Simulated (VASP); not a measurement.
# CuAgS2 (P3m1) in VASP: notebook

Aim: see how the results for CuAgS2 move with the level of theory and the settings. Levels: PBE, PBEsol. Tasks: relaxation of cell and atoms.

All numbers are computed with VASP 6.6.1; they aren't measurements. Logs are shortened: lines on timing, memory, paths and dates and some standing lists are left out, and cuts for length are marked.

### 1 The crystal as given

The structure is trigonal, space group P3m1 (No. 156). The conventional cell has a = 4.024 Å, b = 4.024 Å, c = 6.619 Å, α = 90.00°, β = 90.00°, γ = 120.00°. Around Cu (site symmetry 3m) lie 4 S at 2.49 to 2.51 Å. Around Ag (site symmetry 3m) lie 4 S at 2.42 to 2.45 Å. S (site symmetry 3m) is surrounded by 3 Ag at 2.45 Å and 1 Cu at 2.51 Å. S (site symmetry 3m) has 1 Ag at 2.42 Å and 3 Cu at 2.49 Å as nearest neighbours.

The cell was built by a generator and needn't be a form met in nature.

### 2 Relaxation of cell and atoms, PBE

INCAR reads:

```
SYSTEM = CuAgS2
ALGO     = Normal         ! electronic algorithm
EDIFF    = 1E-6           ! SCF threshold, eV
EDIFFG   = -0.02          ! ionic threshold
ENCUT    = 600            ! plane-wave cutoff, eV
GGA      = PE             ! functional
IBRION   = 2              ! ionic algorithm
ISIF     = 3              ! what is computed and relaxed
ISMEAR   = 0              ! smearing method
LASPH    = .True.         ! aspherical terms in the spheres
LCHARG   = .False.        ! write CHGCAR
LREAL    = .False.        ! projectors in reciprocal space
LWAVE    = .False.        ! write WAVECAR
NELM     = 100            ! most SCF steps
NSW      = 40             ! ionic steps
PREC     = Accurate       ! precision mode
SIGMA    = 0.05           ! smearing width, eV
```

KPOINTS reads:

```
k-points
0
Gamma
  8 8 4
  0 0 0
```

POSCAR reads:

```
CuAgS2
1.0
    4.0242652000      0.0000000000      0.0000000000
   -2.0121326000      3.4851159000      0.0000000000
    0.0000000000      0.0000000000      6.6190350100
Cu Ag S
1 1 2
Direct
    0.3333333300      0.6666666700      0.4972135100
    0.6666666700      0.3333333300      0.9992815300
    0.3333333300      0.6666666700      0.1177399700
    0.6666666700      0.3333333300      0.6337639700
```

Potentials or basis: VASP PAW PBE potentials, release 64 (Cu, Ag, S).

Run with:

```
> cat potpaw_PBE.64/Cu/POTCAR potpaw_PBE.64/Ag/POTCAR potpaw_PBE.64/S/POTCAR > POTCAR
> mpirun -np 1 vasp_std > vasp.out
```

OUTCAR:

```text
SYSTEM = CuAgS2
   EDIFF = 1E-6
   EDIFFG = -0.02
   ENCUT = 600
   GGA = PE
   IBRION = 2
   ISIF = 3
   ISMEAR = 0
   LASPH = .True.
   LREAL = .False.
   NELM = 100
   NSW = 40
   PREC = Accurate

 ion  position               nearest neighbor table
   1  0.333  0.667  0.497-   4 2.49   4 2.49   4 2.49   3 2.51
   2  0.667  0.333  0.999-   4 2.42   3 2.45   3 2.45   3 2.45
   3  0.333  0.667  0.118-   2 2.45   2 2.45   2 2.45   1 2.51
   4  0.667  0.333  0.634-   2 2.42   1 2.49   1 2.49   1 2.49

  LATTYP: Found a hexagonal cell.
 ALAT       =     4.0242652000
 C/A-ratio  =     1.6447810174

  Lattice vectors:

 A1 = (   4.0242652000,   0.0000000000,   0.0000000000)
 A2 = (  -2.0121326000,   3.4851159000,   0.0000000000)
 A3 = (   0.0000000000,   0.0000000000,   6.6190350100)

Analysis of symmetry for initial positions (statically):
=====================================================================
 Subroutine PRICEL returns:
 Original cell was already a primitive cell.

 Routine SETGRP: Setting up the symmetry group for a
 hexagonal supercell.

 Subroutine GETGRP returns: Found  6 space group operations
 (whereof  6 operations were pure point group operations)
 out of a pool of 24 trial point group operations.

The static configuration has the point symmetry C_3v.

Analysis of symmetry for dynamics (positions and initial velocities):
=====================================================================
 Subroutine PRICEL returns:
 Original cell was already a primitive cell.

 Routine SETGRP: Setting up the symmetry group for a
 hexagonal supercell.

 Subroutine GETGRP returns: Found  6 space group operations
 (whereof  6 operations were pure point group operations)
 out of a pool of 24 trial point group operations.

The dynamic configuration has the point symmetry C_3v.

 Subroutine INISYM returns: Found  6 space group operations
 (whereof  6 operations are pure point group operations),
 and found     1 'primitive' translations

----------------------------------------------------------------------------------------

                                     Primitive cell

  volume of cell :      92.8322

  direct lattice vectors                    reciprocal lattice vectors
     4.024265200  0.000000000  0.000000000     0.248492570  0.143467252  0.000000000
    -2.012132600  3.485115900  0.000000000     0.000000000  0.286934503  0.000000000
     0.000000000  0.000000000  6.619035010     0.000000000  0.000000000  0.151079424

  length of vectors
     4.024265200  4.024265205  6.619035010     0.286934504  0.286934503  0.151079424

  position of ions in fractional coordinates (direct lattice)
     0.333333330  0.666666670  0.497213510
     0.666666670  0.333333330  0.999281530
     0.333333330  0.666666670  0.117739970
     0.666666670  0.333333330  0.633763970

  ion indices of the primitive-cell ions
   primitive index   ion index
                 1           1
                 2           2
                 3           3
                 4           4

----------------------------------------------------------------------------------------

 KPOINTS: k-points

Automatic generation of k-mesh.
 Grid dimensions read from file:
 generate k-points for:    8    8    4

 Generating k-lattice:

  Cartesian coordinates                     Fractional coordinates (reciprocal lattice)
     0.031061571  0.017933406  0.000000000     0.125000000 -0.000000000  0.000000000
     0.000000000  0.035866813  0.000000000     0.000000000  0.125000000  0.000000000
     0.000000000  0.000000000  0.037769856     0.000000000  0.000000000  0.250000000

  Length of vectors
     0.035866813  0.035866813  0.037769856

  Shift w.r.t. Gamma in fractional coordinates (k-lattice)
     0.000000000  0.000000000  0.000000000

 Subroutine IBZKPT returns following result:
 ===========================================

 Found     35 irreducible k-points:

 Following reciprocal coordinates:
            Coordinates               Weight
  0.000000  0.000000  0.000000      1.000000
  0.125000  0.000000  0.000000      6.000000
  0.250000  0.000000  0.000000      6.000000
  0.375000  0.000000  0.000000      6.000000
  0.500000  0.000000  0.000000      3.000000
  0.125000  0.125000  0.000000      6.000000
[... 16 lines left out ...]
 -0.125000  0.500000  0.250000     12.000000
  0.250000  0.250000  0.250000     12.000000
 [... further k-points ...]
   k-points           NKPTS =     35   k-points in BZ     NKDIM =     35   number of bands    NBANDS=     21
   number of dos      NEDOS =    301   number of ions     NIONS =      4
   total plane-waves  NPLWV =  55296
   dimension x,y,z NGX =    32 NGY =   32 NGZ =   54
   dimension x,y,z NGXF=    64 NGYF=   64 NGZF=  108
   ions per type =               1   1   2
   NGX,Y,Z   is equivalent  to a cutoff of  13.22, 13.22, 13.56 a.u.
   NGXF,Y,Z  is equivalent  to a cutoff of  26.44, 26.44, 27.13 a.u.
 SYSTEM =  CuAgS2
   PREC   = accura    normal or accurate (medium, high low for compatibility)
   ISTART =      0    job   : 0-new  1-cont  2-samecut
   ICHARG =      2    charge: 1-file 2-atom 10-const
   ISPIN  =      1    spin polarized calculation?
   LNONCOLLINEAR =      F non collinear calculations
   LSORBIT =      F    spin-orbit coupling
   LASPH  =      T    aspherical Exc in radial PAW
   ENCUT  =  600.0 eV  44.10 Ry    6.64 a.u.   8.04  8.04 13.22*2*pi/ulx,y,z
   NELM   =    100;   NELMIN=  2; NELMDL= -5     # of ELM steps
   EDIFF  = 0.1E-05   stopping-criterion for ELM
   LREAL  =      F    real-space projection
   EDIFFG = -.2E-01   stopping-criterion for IOM
   NSW    =     40    number of steps for IOM
   IBRION =      2    ionic relax: 0-MD 1-quasi-New 2-CG
   NFREE  =      1    steps in history (QN), initial steepest desc. (CG)
   ISIF   =      3    stress and relaxation
   ISYM   =      2    0-nonsym 1-usesym 2-fastsym
   POTIM  = 0.5000    time-step for ionic-motion
   TEBEG  =    0.0;   TEEND  =   0.0 temperature during run
   PSTRESS=    0.0 pullay stress
   NELECT =      34.0000    total number of electrons
   NUPDOWN=      -1.0000    fix difference up-down
   EMIN   =  10.00;   EMAX   =-10.00  energy-range for DOS
   EFERMI =   0.00;   METHOD = LEGACY
   ISMEAR =     0;   SIGMA  =   0.05  broadening in eV -4-tet -1-fermi 0-gaus
   EFERMI_NEDOS =   21; number of points for ismear=-14 and -15
   IALGO  =     38    algorithm
   IMIX   =      4    mixing-type and parameters
     AMIX     =   0.40;   BMIX     =  1.00
     AMIX_MAG =   1.60;   BMIX_MAG =  1.00
  volume/ion in A,a.u.               =      23.21       156.62
  Fermi-wavevector in a.u.,A,eV,Ry     =   1.171300  2.213437 18.666441  1.371945
  Thomas-Fermi vector in A             =   2.307746
   LORBIT       =      0    0 simple, 1 ext, 2 COOP (PROOUT), +10 PAW based schemes
   GGA     = PE    functional components
   LHFCALC =     F    Hartree Fock is set to
   AEXX    =    0.0000 exact exchange contribution
   IVDW    =     0    specifies the selected vdW correction
   LEPSILON=     F    determine dielectric tensor
   LRPA    =     F    only Hartree local field effects (RPA)
 conjugate gradient relaxation of ions
 non-spin polarized calculation
 Gauss-broadening in eV      SIGMA  =   0.05
  energy-cutoff  :      600.00
  volume of cell :       92.83
 maximum number of plane-waves:      3116
   NGX = 17   NGY = 17   NGZ = 27

--------------------------------------- Ionic step        1  -------------------------------------------

 number of electron      33.9999998 magnetization

 Free energy of the ion-electron system (eV)
  ---------------------------------------------------
  ext. energy  EPLUGINS =         0.00000000
  ---------------------------------------------------
  free energy    TOTEN  =       -14.09013425 eV

  energy without entropy =      -14.08379823  energy(sigma->0) =      -14.08696624

------------------------ aborting loop because EDIFF is reached ----------------------------------------

  FORCE on cell =-STRESS in cart. coord.  units (eV):
  Direction    XX          YY          ZZ          XY          YZ          ZX
  --------------------------------------------------------------------------------------
  -------------------------------------------------------------------------------------
  Total       -3.2561791     -3.2561791     -2.7835432      0.0000000      0.0000000      0.0000000
  in kB      -56.1979371    -56.1979373    -48.0407810      0.0000000      0.0000000      0.0000000
  external PRESSURE =     -53.4788851 kB  Pullay stress =       0.0000000 kB
[... 95 lines left out ...]
  FREE ENERGIE OF THE ION-ELECTRON SYSTEM (eV)
  ---------------------------------------------------
  free  energy   TOTEN  =       -14.4585094319 eV

  energy  without entropy=      -14.4534184572  energy(sigma->0) =      -14.45596394

[... ionic steps 4 to 16 ...]

--------------------------------------- Ionic step       17  -------------------------------------------

 number of electron      34.0000003 magnetization

------------------------ aborting loop because EDIFF is reached ----------------------------------------

  FORCE on cell =-STRESS in cart. coord.  units (eV):
  Direction    XX          YY          ZZ          XY          YZ          ZX
  --------------------------------------------------------------------------------------
  -------------------------------------------------------------------------------------
  Total        0.0220776      0.0220776     -0.0578965      0.0000000      0.0000000      0.0000000
  in kB        0.4396337      0.4396337     -1.1528989      0.0000000      0.0000000      0.0000000
  external PRESSURE =      -0.0912105 kB  Pullay stress =       0.0000000 kB
[... 61 lines left out ...]
  energy  without entropy=      -14.6694164503  energy(sigma->0) =      -14.67103158

--------------------------------------- Ionic step       19  -------------------------------------------

 number of electron      34.0000003 magnetization

 Free energy of the ion-electron system (eV)
  ---------------------------------------------------
  ext. energy  EPLUGINS =         0.00000000
  ---------------------------------------------------
  free energy    TOTEN  =       -14.67271190 eV

  energy without entropy =      -14.66945079  energy(sigma->0) =      -14.67108135

 E-fermi :   4.0034     XC(G=0):  -9.8727

 val. band max:        3.9882528440   @ k =   0.1250   0.0000   0.2500
 cond. band min:       4.0429156481   @ k =   0.0000   0.0000   0.0000
 fundamental gap:      0.0546628041
 Fermi energy:         4.0034130816

 k-point     1 :       0.0000    0.0000    0.0000
  band No.  band energies     occupation
      1      -9.2382      2.00000
      2      -8.4831      2.00000
      3      -1.1953      2.00000
      4      -0.7306      2.00000
      5      -0.7306      2.00000
      6      -0.7165      2.00000
[... 550 lines left out ...]
      5      -0.6294      2.00000
      6      -0.3544      2.00000
[... 13 lines left out ...]
     20       9.7552      0.00000
     21      10.7826      0.00000

 [... further k-points ...]

------------------------ aborting loop because EDIFF is reached ----------------------------------------

  FORCE on cell =-STRESS in cart. coord.  units (eV):
  Direction    XX          YY          ZZ          XY          YZ          ZX
  --------------------------------------------------------------------------------------
  -------------------------------------------------------------------------------------
  Total        0.0156310      0.0156310      0.0166973      0.0000000      0.0000000      0.0000000
  in kB        0.3111675      0.3111675      0.3323951      0.0000000      0.0000000      0.0000000
  external PRESSURE =       0.3182434 kB  Pullay stress =       0.0000000 kB
[... 19 lines left out ...]
  FREE ENERGIE OF THE ION-ELECTRON SYSTEM (eV)
  ---------------------------------------------------
  free  energy   TOTEN  =       -14.6727119047 eV

  energy  without entropy=      -14.6694507916  energy(sigma->0) =      -14.67108135

 reached required accuracy - stopping structural energy minimisation
```

Run time: 9.6 min. Hardware: 1 thread of AMD EPYC 9R45 (Zen 5), shared host; peak memory 0.28 GiB.

Results:

- Free energy: -14.6727 eV
- Relaxed volume: 20.12 Å³/atom
- Relaxed cell: a = 3.741 Å, b = 3.741 Å, c = 6.640 Å, α = 90.00°, β = 90.00°, γ = 120.00°
- Space group after relaxing (to 0.05 Å): P3m1 (No. 156)
- Energy gained by relaxing: 145.6 meV/atom
- Ionic steps: 19
- Pressure after relaxing: 0.0 GPa
- Largest force after relaxing: 0.017 eV/Å
- Band gap on the k mesh: none (metal or under the smearing width)

Forces in eV/Å, atoms in the order of the input:
```
Cu   0.000  0.000  0.005
Ag   0.000  0.000  0.012
S    0.000  0.000 -0.017
S    0.000  0.000 -0.001
```

Step by step:
| step | energy change (eV) | largest force (eV/Å) | pressure (GPa) | volume (Å³) |
| --- | --- | --- | --- | --- |
| 1 | 0.0000 | 1.3542 | -5.35 | 92.83 |
| 2 | -0.3439 | 1.3133 | -0.04 | 82.81 |
| 3 | -0.3684 | 1.3529 | 2.44 | 79.78 |
| 4 | -0.5142 | 0.5642 | 1.57 | 79.94 |
| 5 | -0.5355 | 0.4405 | 1.37 | 80.03 |
| 6 | -0.5534 | 0.2418 | -0.88 | 82.37 |
| 7 | -0.5536 | 0.2572 | -0.70 | 82.18 |
| 8 | -0.5639 | 0.1663 | -0.44 | 81.66 |
| 9 | -0.5731 | 0.1687 | 0.16 | 80.68 |
| 10 | -0.5732 | 0.1845 | 0.17 | 80.56 |
| 11 | -0.5781 | 0.1357 | -0.04 | 80.71 |
| 12 | -0.5799 | 0.0959 | -0.25 | 80.85 |
| 13 | -0.5818 | 0.0726 | 0.22 | 80.22 |
| 14 | -0.5818 | 0.0721 | 0.26 | 80.20 |
| 15 | -0.5823 | 0.0137 | -0.15 | 80.62 |
| 16 | -0.5825 | 0.0201 | -0.05 | 80.47 |
| 17 | -0.5825 | 0.0227 | -0.01 | 80.46 |
| 18 | -0.5825 | 0.0213 | 0.02 | 80.46 |
| 19 | -0.5826 | 0.0165 | 0.03 | 80.48 |

Final structure:
```cif
data_structure
_symmetry_space_group_name_H-M 'P 1'
_symmetry_Int_Tables_number 1
_cell_length_a 3.7411
_cell_length_b 3.7411
_cell_length_c 6.6402
_cell_angle_alpha 90.000
_cell_angle_beta 90.000
_cell_angle_gamma 120.000
_cell_volume 80.48
loop_
_atom_site_label
_atom_site_type_symbol
_atom_site_fract_x
_atom_site_fract_y
_atom_site_fract_z
_atom_site_occupancy
Cu1 Cu 0.33333 0.66667 0.49426 1
Ag1 Ag 0.66667 0.33333 0.98084 1
S1 S 0.33333 0.66667 0.16154 1
S2 S 0.66667 0.33333 0.61136 1
```

Caveat: the run has no spin polarisation. With open d or f shells a metallic result of PBE can be an artefact of self-interaction; +U or a hybrid may open a gap.

(Continued in part 2 of 2.)
